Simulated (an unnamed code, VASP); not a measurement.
# GaP in two plane-wave programs

Aim: how closely do two programs agree when they are given the same cell, functional and k mesh? The cell is taken from a series of runs on this material, whose earlier steps may have relaxed, scaled, displaced or heated it; both programs get it as it stands.

Program: the unnamed code. Level of theory: plane waves, with VASP 6.6.1 beside it; LDA. Results are calculated unless marked as measured.

**1. The structure**

The cell holds 2 atoms: 1 Ga and 1 P. Cell: a = 3.827 Å, b = 3.741 Å, c = 24.600 Å, α = 90.0°, β = 90.0°, γ = 120.8°. Vacuum lies along c.

As a file:

```xyz
2
Lattice="3.8266 0.0000 0.0000 -1.9133 3.2145 0.0000 0.0000 0.0000 24.6000" Properties=species:S:1:pos:R:3
Ga    0.0000    2.1308   10.2071
P     1.9133    1.0837    9.7929
```

**2. VASP: zone-centre phonons, LDA, pair 1**

Second derivatives magnify differences that forces hide, and they need a tight electronic threshold.

Lines of VASP's logs that name or quote its potential files are left out.

File INCAR:

```
SYSTEM = GaP
PREC = Accurate
ENCUT = 500
EDIFF = 1E-08
NELM = 120
ISMEAR = 0
SIGMA = 0.01
LREAL = .FALSE.
ALGO = Normal
GGA = PW92
NBANDS = 15
LORBIT = 11
LWAVE = .FALSE.
LCHARG = .FALSE.
ISIF = 2
IBRION = 8
LASPH = .TRUE.
GGA_COMPAT = .FALSE.
EFERMI = MIDGAP
NELMDL = -8
KPAR = 2
```

File POSCAR:

```
GaP
1.0
    3.8265854245      0.0000000000      0.0000000000
   -1.9132927123      3.2145025817      0.0000000000
    0.0000000000      0.0000000000     24.6000000000
Ga P
1 1
Direct
    0.3314280524      0.6628561048      0.4149210963
    0.6685719476      0.3371438952      0.3980870338
```

File KPOINTS:

```
Automatic mesh
0
Gamma
9 9 1
0 0 0
```

The projector-augmented-wave data sets are Ga_d and P (LDA family, release 64).

On the command line:

```
> mpirun -np 2 vasp_std
```

Numbers of over 12 decimals in the logs are rounded to 6 here.

Log:

```text
[banner, memory and clock lines left out]
running    2 mpi-ranks, on    1 nodes
 distrk:  each k-point on    1 cores,    2 groups
 distr:  one band on    1 cores,    1 groups

 POSCAR found type information on POSCAR GaP
 POSCAR found :  2 types and       2 ions
|                                                                             |
|               ----> ADVICE to this user running VASP <----                  |
|                                                                             |
|     You enforced a specific xc type in the INCAR file but a different       |
|     [... a line on the potential file left out ...]
|     I HOPE YOU KNOW WHAT YOU ARE DOING!                                     |
|                                                                             |

 LDA part: xc-table for (Slater(with rela. corr.)+PW92), standard interpolation
 POSCAR, INCAR and KPOINTS ok, starting setup
 FFT: planning ... GRIDC
 FFT: planning ... GRID_SOFT
 FFT: planning ... GRID
 WAVECAR not read
 entering main loop
       N       E                     dE             d eps       ncg     rms          rms(c)
DAV:   1     0.807368568951E+02    0.80737E+02   -0.71959E+03   886   0.861E+02
DAV:   2    -0.135603423383E+01   -0.82093E+02   -0.78083E+02   941   0.180E+02
DAV:   3    -0.947863405316E+01   -0.81226E+01   -0.80739E+01   941   0.593E+01
DAV:   4    -0.987045430936E+01   -0.39182E+00   -0.39123E+00  1119   0.137E+01
DAV:   5    -0.987786779631E+01   -0.74135E-02   -0.74118E-02  1015   0.171E+00
DAV:   6    -0.987816260892E+01   -0.29481E-03   -0.29479E-03  1133   0.353E-01
DAV:   7    -0.987816718651E+01   -0.45776E-05   -0.45776E-05  1071   0.444E-02
DAV:   8    -0.987816732152E+01   -0.13501E-06   -0.13496E-06  1182   0.828E-03    0.479E+00
DAV:   9    -0.937507063127E+01    0.50310E+00   -0.94027E-01  1077   0.142E+01    0.310E+00
DAV:  10    -0.929662855533E+01    0.78442E-01   -0.38120E-01  1051   0.387E+00    0.918E-01
DAV:  11    -0.928845082599E+01    0.81777E-02   -0.43071E-02  1009   0.241E+00    0.429E-01
DAV:  12    -0.928661204955E+01    0.18388E-02   -0.66386E-03  1094   0.729E-01    0.162E-01
DAV:  13    -0.928654055055E+01    0.71499E-04   -0.82728E-04  1130   0.295E-01    0.815E-02
DAV:  14    -0.928631352535E+01    0.22703E-03   -0.10644E-03   969   0.238E-01    0.627E-02
[...]
DAV:  24    -0.928792175287E+01   -0.15728E-05   -0.58887E-08   981   0.160E-03    0.127E-03
DAV:  25    -0.928792362981E+01   -0.18769E-05   -0.51558E-08   897   0.945E-04    0.347E-04
DAV:  26    -0.928792410173E+01   -0.47192E-06   -0.12733E-08   809   0.587E-04    0.238E-04
DAV:  27    -0.928792433050E+01   -0.22877E-06   -0.41439E-09   767   0.506E-04    0.120E-04
DAV:  28    -0.928792440372E+01   -0.73215E-07   -0.88710E-10   676   0.210E-04    0.113E-04
DAV:  29    -0.928792443822E+01   -0.34500E-07   -0.44967E-10   760   0.107E-04    0.432E-05
DAV:  30    -0.928792445107E+01   -0.12851E-07   -0.14685E-10   669   0.793E-05    0.729E-05
DAV:  31    -0.928792445552E+01   -0.44447E-08   -0.21287E-11   739   0.599E-05
   1 F= -.92879245E+01 E0= -.92879245E+01  d E =0.000000E+00
 Linear response reoptimize wavefunctions to high precision
DAV:   1    -0.928792445614E+01   -0.62755E-09    0.53849E-11   753   0.290E-05
DAV:   2    -0.928792445617E+01   -0.25466E-10    0.71502E-11   732   0.159E-05
 Linear response DOF=           6
 Linear response progress:
  Degree of freedom:   1/  6
       N       E                     dE             d eps       ncg     rms          rms(c)
RMM:   1    -0.169637230143E+00   -0.16964E+00   -0.21299E-02  1520   0.838E+00
RMM:   2    -0.167125866668E+00    0.25114E-02   -0.40706E-02  2411   0.151E+00    0.816E-02
RMM:   3    -0.166943859051E+00    0.18201E-03   -0.28189E-03  2534   0.370E-01    0.649E-02
RMM:   4    -0.166775530821E+00    0.16833E-03   -0.32774E-04  2565   0.140E-01    0.103E-02
RMM:   5    -0.166757506258E+00    0.18025E-04   -0.60632E-05  2668   0.534E-02    0.436E-03
RMM:   6    -0.166741686003E+00    0.15820E-04   -0.12151E-05  2685   0.235E-02    0.107E-03
RMM:   7    -0.166741107755E+00    0.57825E-06   -0.34423E-06  2683   0.106E-02    0.524E-04
RMM:   8    -0.166738057411E+00    0.30503E-05   -0.68352E-07  2681   0.508E-03    0.966E-05
RMM:   9    -0.166737566600E+00    0.49081E-06   -0.17040E-07  2742   0.252E-03    0.825E-05
RMM:  10    -0.166737434367E+00    0.13223E-06   -0.40259E-08  2694   0.128E-03    0.222E-05
RMM:  11    -0.166737293342E+00    0.14103E-06   -0.14199E-09  2740   0.671E-04    0.110E-05
RMM:  12    -0.166737217158E+00    0.76183E-07   -0.57086E-09  2663   0.354E-04    0.448E-06
RMM:  13    -0.166737167913E+00    0.49245E-07    0.88958E-09  2620   0.193E-04    0.195E-06
RMM:  14    -0.166737177639E+00   -0.97263E-08    0.46460E-09  2545   0.107E-04    0.164E-06
 first order change of Fermi-energy   0.11752E-03
 force on displaced ion       1 direction 1 : -15.981   0.005  -0.000
 Linear response progress:
  Degree of freedom:   2/  6
       N       E                     dE             d eps       ncg     rms          rms(c)
RMM:   1    -0.169477736051E+00   -0.16948E+00   -0.13271E-02   922   0.849E+00
RMM:   2    -0.166631345424E+00    0.28464E-02   -0.40398E-02  1442   0.156E+00    0.792E-02
RMM:   3    -0.166585137079E+00    0.46208E-04   -0.30016E-03  1554   0.382E-01    0.643E-02
[...]
RMM:   1    -0.176639108060E+00   -0.17664E+00    0.43794E-01   928   0.103E+01
RMM:   2    -0.178286703824E+00   -0.16476E-02   -0.23202E-02  1343   0.133E+00    0.589E-02
RMM:   3    -0.178912952870E+00   -0.62625E-03   -0.59290E-03  1426   0.509E-01    0.395E-02
RMM:   4    -0.178943940593E+00   -0.30988E-04   -0.13652E-03  1559   0.199E-01    0.150E-02
RMM:   5    -0.178959641324E+00   -0.15701E-04   -0.67290E-05  1612   0.544E-02    0.631E-03
RMM:   6    -0.178972323861E+00   -0.12683E-04   -0.80085E-06  1602   0.214E-02    0.219E-03
RMM:   7    -0.178972874260E+00   -0.55040E-06   -0.12419E-06  1522   0.981E-03    0.133E-03
RMM:   8    -0.178978652967E+00   -0.57787E-05   -0.44269E-07  1661   0.471E-03    0.505E-04
RMM:   9    -0.178982145089E+00   -0.34921E-05   -0.28670E-07  1508   0.245E-03    0.458E-04
RMM:  10    -0.178983291788E+00   -0.11467E-05   -0.18654E-07  1542   0.117E-03    0.254E-04
RMM:  11    -0.178984290642E+00   -0.99885E-06   -0.12176E-07  1469   0.110E-03    0.114E-04
RMM:  12    -0.178984828585E+00   -0.53794E-06   -0.46901E-08  1615   0.502E-04    0.104E-04
RMM:  13    -0.178985075887E+00   -0.24730E-06   -0.84287E-09  1497   0.221E-04    0.455E-05
RMM:  14    -0.178984919477E+00    0.15641E-06   -0.19626E-08  1537   0.237E-04    0.227E-05
RMM:  15    -0.178984885621E+00    0.33856E-07   -0.12939E-09  1486   0.100E-04    0.130E-05
RMM:  16    -0.178984930662E+00   -0.45041E-07   -0.13823E-09  1442   0.108E-04    0.162E-05
RMM:  17    -0.178984988076E+00   -0.57414E-07   -0.15733E-10  1449   0.506E-05    0.752E-06
RMM:  18    -0.178984969435E+00    0.18641E-07   -0.16720E-10  1482   0.478E-05    0.463E-06
RMM:  19    -0.178984952836E+00    0.16599E-07   -0.16511E-10  1463   0.291E-05    0.338E-06
RMM:  20    -0.178984978693E+00   -0.25857E-07    0.39635E-11  1512   0.219E-05    0.320E-06
RMM:  21    -0.178984968890E+00    0.98029E-08   -0.10120E-10  1507   0.149E-05    0.176E-06
 first order change of Fermi-energy  -0.42697E-01
 force on displaced ion       1 direction 3 :  -0.000   0.115  -1.654
 Linear response progress:
  Degree of freedom:   4/  6
       N       E                     dE             d eps       ncg     rms          rms(c)
RMM:   1    -0.529131116903E-01   -0.52913E-01    0.32193E-03  2991   0.210E+00
RMM:   2    -0.483245783104E-01    0.45885E-02   -0.97156E-03  2267   0.733E-01    0.145E-01
RMM:   3    -0.486114524917E-01   -0.28687E-03   -0.10467E-03  2416   0.261E-01    0.726E-02
RMM:   4    -0.489417617018E-01   -0.33031E-03   -0.20525E-04  2396   0.964E-02    0.122E-02
RMM:   5    -0.489288753636E-01    0.12886E-04   -0.14194E-05  2646   0.297E-02    0.768E-03
RMM:   6    -0.489035066914E-01    0.25369E-04   -0.37538E-06  2538   0.118E-02    0.252E-03
RMM:   7    -0.489268076959E-01   -0.23301E-04   -0.90068E-07  2559   0.600E-03    0.995E-04
RMM:   8    -0.489254745840E-01    0.13331E-05   -0.95380E-08  2691   0.202E-03    0.259E-04
RMM:   9    -0.489254537498E-01    0.20834E-07   -0.34400E-08  2657   0.770E-04    0.130E-04
RMM:  10    -0.489250148768E-01    0.43887E-06   -0.83827E-09  2546   0.374E-04    0.413E-05
RMM:  11    -0.489252878281E-01   -0.27295E-06   -0.26630E-09  2590   0.164E-04    0.930E-06
RMM:  12    -0.489253154528E-01   -0.27625E-07   -0.36510E-10  2621   0.749E-05    0.385E-06
RMM:  13    -0.489253040707E-01    0.11382E-07    0.32772E-11  2602   0.377E-05    0.165E-06
RMM:  14    -0.489253020632E-01    0.20075E-08   -0.29798E-12  2450   0.210E-05    0.630E-07
 first order change of Fermi-energy  -0.38435E-03
 force on displaced ion       2 direction 1 : -15.930   0.007  -0.001
 Linear response progress:
  Degree of freedom:   5/  6
       N       E                     dE             d eps       ncg     rms          rms(c)
RMM:   1    -0.514517262135E-01   -0.51452E-01    0.10628E-02  1792   0.209E+00
RMM:   2    -0.479599769460E-01    0.34917E-02   -0.11509E-02  1406   0.740E-01    0.141E-01
RMM:   3    -0.481262261151E-01   -0.16625E-03   -0.11510E-03  1473   0.265E-01    0.707E-02
RMM:   4    -0.484409998864E-01   -0.31477E-03   -0.20103E-04  1476   0.933E-02    0.120E-02
RMM:   5    -0.484403858125E-01    0.61407E-06   -0.15042E-05  1608   0.290E-02    0.783E-03
RMM:   6    -0.484167321258E-01    0.23654E-04   -0.46318E-06  1562   0.118E-02    0.245E-03
RMM:   7    -0.484390004331E-01   -0.22268E-04   -0.11809E-06  1549   0.606E-03    0.115E-03
RMM:   8    -0.484382928615E-01    0.70757E-06   -0.32923E-07  1577   0.237E-03    0.328E-04
RMM:   9    -0.484380741233E-01    0.21874E-06   -0.57754E-08  1648   0.882E-04    0.155E-04
RMM:  10    -0.484376967407E-01    0.37738E-06   -0.12538E-08  1505   0.386E-04    0.253E-05
RMM:  11    -0.484379581794E-01   -0.26144E-06   -0.66430E-09  1605   0.174E-04    0.106E-05
RMM:  12    -0.484379520517E-01    0.61278E-08   -0.17824E-09  1548   0.828E-05    0.265E-05
 first order change of Fermi-energy  -0.17151E+00
 force on displaced ion       2 direction 2 :   0.000 -16.112   0.109
 Linear response progress:
  Degree of freedom:   6/  6
       N       E                     dE             d eps       ncg     rms          rms(c)
RMM:   1    -0.690548889942E-01   -0.69055E-01    0.38624E-02  1622   0.141E+00
RMM:   2    -0.690151351776E-01    0.39754E-04   -0.40049E-03  1413   0.405E-01    0.570E-02
RMM:   3    -0.690860339779E-01   -0.70899E-04   -0.40001E-04  1535   0.138E-01    0.373E-02
RMM:   4    -0.691086281748E-01   -0.22594E-04   -0.46789E-05  1617   0.480E-02    0.240E-02
RMM:   5    -0.691151868518E-01   -0.65587E-05   -0.12004E-05  1612   0.212E-02    0.280E-03
RMM:   6    -0.691071689298E-01    0.80179E-05   -0.15384E-06  1478   0.883E-03    0.170E-03
RMM:   7    -0.691070231960E-01    0.14573E-06   -0.34365E-07  1607   0.361E-03    0.638E-04
RMM:   8    -0.691079725118E-01   -0.94932E-06   -0.10263E-07  1570   0.160E-03    0.346E-04
RMM:   9    -0.691068713104E-01    0.11012E-05   -0.84776E-08  1564   0.104E-03    0.402E-04
RMM:  10    -0.691056078179E-01    0.12635E-05   -0.45293E-08  1542   0.590E-04    0.129E-04
RMM:  11    -0.691052825184E-01    0.32530E-06   -0.30842E-08  1592   0.400E-04    0.641E-05
RMM:  12    -0.691058566382E-01   -0.57412E-06   -0.27090E-08  1604   0.359E-04    0.449E-05
RMM:  13    -0.691057183871E-01    0.13825E-06   -0.43827E-09  1535   0.148E-04    0.524E-05
RMM:  14    -0.691057108355E-01    0.75516E-08   -0.23635E-09  1556   0.105E-04    0.204E-05
 first order change of Fermi-energy   0.44317E-01
 force on displaced ion       2 direction 3 :  -0.000   0.112  -1.653
 Linear response finished
```

Parts of OUTCAR (step 2):

```text
ion  position               nearest neighbor table
   1  0.331  0.663  0.415-   2 2.21   2 2.22   2 2.22
   2  0.669  0.337  0.398-   1 2.21   1 2.22   1 2.22

  LATTYP: Found a base centered orthorhombic cell.
 ALAT       =     3.8265854245
 B/A-ratio  =     1.6800892833
 C/A-ratio  =     6.4287079135

 Subroutine GETGRP returns: Found  2 space group operations
 (whereof  2 operations were pure point group operations)

The static configuration has the point symmetry C_1h.

 Found     25 irreducible k-points:

   k-points           NKPTS =     25   k-points in BZ     NKDIM =     25   number of bands    NBANDS=     15

   dimension x,y,z NGX =    28 NGY =   28 NGZ =  180
   dimension x,y,z NGXF=    56 NGYF=   56 NGZF=  360

   ENCUT  =  500.0 eV  36.75 Ry    6.06 a.u.   6.98  6.82 44.85*2*pi/ulx,y,z

   NELECT =      18.0000    total number of electrons

 k-points in reciprocal lattice and weights: Automatic mesh
   0.00000000  0.00000000  0.00000000       0.012
   0.11111111  0.00000000  0.00000000       0.049
   0.22222222 -0.00000000  0.00000000       0.049
   0.33333333  0.00000000  0.00000000       0.049
   0.44444444 -0.00000000  0.00000000       0.049
   0.00000000  0.11111111  0.00000000       0.025
   0.11111111  0.11111111  0.00000000       0.049
   0.22222222  0.11111111  0.00000000       0.049
   0.33333333  0.11111111  0.00000000       0.049
[...]
0.00000000  0.44444444  0.00000000       0.025
   0.11111111  0.44444444  0.00000000       0.025

 average (electrostatic) potential at core
       1 -75.1535       2 -92.8408

  Total        0.5969030      1.6393531     -0.0054510     -0.0000000      0.0003005     -0.0000000
  in kB        3.1604874      8.6800615     -0.0288620     -0.0000000      0.0015908     -0.0000000
  external PRESSURE =       3.9372290 kB  Pullay stress =       0.0000000 kB

  energy-cutoff  :      500.00
  volume of cell :      302.59
      direct lattice vectors                 reciprocal lattice vectors
     3.826585425  0.000000000  0.000000000     0.261329590  0.155545061  0.000000000
    -1.913292712  3.214502582  0.000000000     0.000000000  0.311090122  0.000000000
     0.000000000  0.000000000 24.600000000     0.000000000  0.000000000  0.040650407

 POSITION                                       TOTAL-FORCE (eV/Angst)
 -----------------------------------------------------------------------------------
     -0.00000      2.13075     10.20706        -0.000000      0.000880      0.003931
      1.91329      1.08375      9.79294         0.000000     -0.000880     -0.003931
 -----------------------------------------------------------------------------------
    total drift:                               -0.000000     -0.000023      0.000023

 Eigenvectors and eigenvalues of the dynamical matrix
 ----------------------------------------------------

   1 f  =   13.551934 THz    85.149313 2PiTHz  452.043862 cm-1    56.046271 meV
             X         Y         Z           dx          dy          dz
     -0.000000  2.130753 10.207059     0.000000   -0.554701    0.004311
      1.913293  1.083750  9.792941    -0.000000    0.832014   -0.006390

   2 f  =   13.480029 THz    84.697520 2PiTHz  449.645369 cm-1    55.748895 meV
             X         Y         Z           dx          dy          dz
     -0.000000  2.130753 10.207059    -0.555227   -0.000000    0.000000
      1.913293  1.083750  9.792941     0.831699    0.000000   -0.000000

   3 f  =    4.339677 THz    27.266997 2PiTHz  144.756056 cm-1    17.947455 meV
             X         Y         Z           dx          dy          dz
     -0.000000  2.130753 10.207059    -0.000000   -0.003794   -0.554704
      1.913293  1.083750  9.792941     0.000000    0.006735    0.832012

   4 f/i=    0.000164 THz     0.001029 2PiTHz    0.005465 cm-1     0.000678 meV
             X         Y         Z           dx          dy          dz
     -0.000000  2.130753 10.207059    -0.000000    0.211006    0.804924
      1.913293  1.083750  9.792941    -0.000000    0.140627    0.536469

   5 f/i=    0.003130 THz     0.019666 2PiTHz    0.104403 cm-1     0.012944 meV
             X         Y         Z           dx          dy          dz
     -0.000000  2.130753 10.207059    -0.000000    0.804841   -0.210672
      1.913293  1.083750  9.792941    -0.000000    0.536592   -0.141128

   6 f/i=    0.009941 THz     0.062463 2PiTHz    0.331607 cm-1     0.041114 meV
             X         Y         Z           dx          dy          dz
     -0.000000  2.130753 10.207059     0.831699    0.000000   -0.000000
      1.913293  1.083750  9.792941     0.555227    0.000000   -0.000000

 ELASTIC MODULI CONTR FROM IONIC RELAXATION (kBar)
 Direction    XX          YY          ZZ          XY          YZ          ZX
 --------------------------------------------------------------------------------
 XX         -90.0727      7.4178     -7.9679      0.0000    -22.3975      0.0000
 YY           7.4178   -112.6165     -8.4165      0.0000     26.9462     -0.0000
 ZZ          -7.9679     -8.4165     -1.4398      0.0000      0.0520     -0.0000
 XY           0.0000      0.0000      0.0000    -42.7444     -0.0000    -25.2479
 YZ         -22.3975     26.9462      0.0520     -0.0000    -11.1949      0.0000
 ZX           0.0000     -0.0000     -0.0000    -25.2479      0.0000    -14.9132
 --------------------------------------------------------------------------------
```

(Part 1 of 2 ends here.)

[Lines on the potential files, build, host, timing and source positions are cut from VASP's logs without a mark.]

[Logs are printed without paths, hosts, clocks, repeated set-up lines and the standing remarks that a program may print on its own settings, such as how far it seeks lower states.]

[Hosts, paths, dates, database ids (printed as entryN), source tags and the programs' standing remarks are cut or masked in the printed files.]

[VASP runs that did not converge can be left out without a line of their own.]
